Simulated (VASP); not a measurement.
# Mn₄Pt₄C: nudged elastic band

Mn₄Pt₄C, defect, 9 atoms in the cell. PBE, nudged elastic band; PAW potentials Pt, Mn_pv, C (PBE set).

Path: an interstitial C atom hops to the next site of its kind; Moving images: 1.

## Input

INCAR.step1:
```
PREC = Normal ; ENCUT = 400
EDIFF = 1E-6 ; ISMEAR = 1
SIGMA = 0.1 ; LREAL = False
LASPH = True ; NELM = 100
ALGO = Normal ; LWAVE = False
LCHARG = False ; ISPIN = 2
MAGMOM = 0 0 0 0 4 4 4 4 0 ; LMAXMIX = 4
IBRION = 2 ; NSW = 100
ISIF = 2 ; EDIFFG = -0.02
POTIM = 0.5 ; KPAR = 8
```

INCAR.step3, as INCAR.step1 but for:
```
- IBRION = 2
- ISIF = 2
- EDIFFG = -0.02
- POTIM = 0.5
+ IBRION = 1
+ POTIM = 0.3
+ EDIFFG = -0.05
+ SPRING = -5
+ IMAGES = 1
```

KPOINTS:
```
k-points
0
Gamma
  5 5 5
```

00/POSCAR:
```
Mn4Pt4C
1.0
   -2.8300000000      2.8300000000      3.6600000000
    2.8300000000     -2.8300000000      3.6600000000
    2.8300000000      2.8300000000     -3.6600000000
Pt Mn C
4 4 1
Direct
    0.5118418279      0.5074455758      0.5192874037
    0.9973138360      0.9926752248      0.4899890608
    0.9973138360      0.5073247752      0.0046386112
    0.5118418279      0.9925544242      0.0043962522
    0.9951638900      0.9904932813      0.0046706087
    0.5141773273      0.5095067187      0.0046706087
    0.5048730016      0.0002213832      0.5046516184
    0.0044302353      0.4997786168      0.5046516184
    0.2547108847      0.2500000000      0.0047108847
```

01/POSCAR:
```
Mn4Pt4C
1.0
   -2.8300000000      2.8300000000      3.6600000000
    2.8300000000     -2.8300000000      3.6600000000
    2.8300000000      2.8300000000     -3.6600000000
Pt Mn C
4 4 1
Direct
    0.4734290801      0.5588573451      0.5324668236
    0.9825585402      0.9950757314      0.4774644033
    0.9823912986      0.5049244030     -0.0125144298
    0.4736146330      0.9411426986     -0.0854230664
    0.9634027966      0.9909751244     -0.0276510132
    0.4813738446      0.5089659716     -0.0276311930
    0.4707060115     -0.0085449964      0.4792880184
   -0.0121669463      0.5086037056      0.4793096988
    0.4763574085      0.2500000166      0.2263574250
```

02/POSCAR:
```
Mn4Pt4C
1.0
   -2.8300000000      2.8300000000      3.6600000000
    2.8300000000     -2.8300000000      3.6600000000
    2.8300000000      2.8300000000     -3.6600000000
Pt Mn C
4 4 1
Direct
    0.4418618759      0.5074455781      0.4493074540
    0.9563898680      0.9926752258      0.4490650938
    0.9563898680      0.5073247742     -0.0362853577
    0.4418618759      0.9925544219     -0.0655837021
    0.9492734708      1.0002213835     -0.0509479127
    0.4488307038      0.4997786165     -0.0509479127
    0.4395263772     -0.0095067178      0.4490330950
   -0.0414601872      0.5095067178      0.4490330950
    0.6989928141      0.2500000000      0.4489928141
```

POSCAR.step1:
```
Mn4Pt4C
1.0
   -2.8300000000      2.8300000000      3.6600000000
    2.8300000000     -2.8300000000      3.6600000000
    2.8300000000      2.8300000000     -3.6600000000
Pt Mn C
4 4 1
Direct
    0.5000000000      0.5000000000      0.5000000000
    0.0000000000      0.0000000000      0.5000000000
    0.0000000000      0.5000000000      0.0000000000
    0.5000000000      0.0000000000      0.0000000000
    0.0000000000      0.0000000000      0.0000000000
    0.5000000000      0.5000000000      0.0000000000
    0.5000000000      0.0000000000      0.5000000000
    0.0000000000      0.5000000000      0.5000000000
    0.2916666667      0.2500000000      0.0416666667
```

POSCAR.step2:
```
Mn4Pt4C
1.0
   -2.8300000000      2.8300000000      3.6600000000
    2.8300000000     -2.8300000000      3.6600000000
    2.8300000000      2.8300000000     -3.6600000000
Pt Mn C
4 4 1
Direct
    0.5000000000      0.5000000000      0.5000000000
    0.0000000000      0.0000000000      0.5000000000
    0.0000000000      0.5000000000      0.0000000000
    0.5000000000      0.0000000000      0.0000000000
    0.0000000000      0.0000000000      0.0000000000
    0.5000000000      0.5000000000      0.0000000000
    0.5000000000      0.0000000000      0.5000000000
    0.0000000000      0.5000000000      0.5000000000
    0.7083333333      0.2500000000      0.4583333333
```

Commands (each step's output is kept before the next begins):
```
cat potpaw_PBE.64/Pt/POTCAR potpaw_PBE.64/Mn_pv/POTCAR potpaw_PBE.64/C/POTCAR > POTCAR
cp INCAR.step1 INCAR
cp POSCAR.step1 POSCAR
mpirun -np 8 vasp_std > vasp.out
cp POSCAR.step2 POSCAR
mpirun -np 8 vasp_std > vasp.out
# 00 and 02 hold the relaxed ends, the second shifted as a whole so that the mean position stays; the images between are interpolated (pair-distance (IDPP))
cp INCAR.step3 INCAR
mpirun -np 8 vasp_std > vasp.out
```

## Result

- Barrier (eV): 3.336
- Barrier of the reverse step (eV): 3.336
- Energy of the second end over the first (eV): 0.000
- Top of the path (share of its length): 0.50
- Length of the path (Å): 2.85
- Steps of the band: 12
- Ionic steps, all stages: 36
- Electronic steps, all stages: 337

Energy along the relaxed band:

| Image | Distance along the path (Å) | Energy above the first end (eV) | Slope along the path (eV/Å) | Largest force across the path (eV/Å) |
|---|---|---|---|---|
| 0 | 0.000 | 0.000 | relaxed end |  |
| 1 | 1.427 | 3.335 | -0.049 | 0.040 |
| 2 | 2.853 | 0.000 | relaxed end |  |

The two ends have the same energy within 0.01 eV.

Limits: the cell holds 9 atoms, so the vacancy or interstitial meets its own images and the barrier isn't that of a lone defect; the middle image stays on the straight, symmetric line between the sites; a way around it wasn't tried; a single image in the middle can't show two humps with a dip between them, and says nothing of the springs.

VASP 6.6.1 took 1184 s on 8 cores (Intel Xeon Platinum 8259CL @ 2.50GHz (Skylake/Cascade Lake)), a shared host.
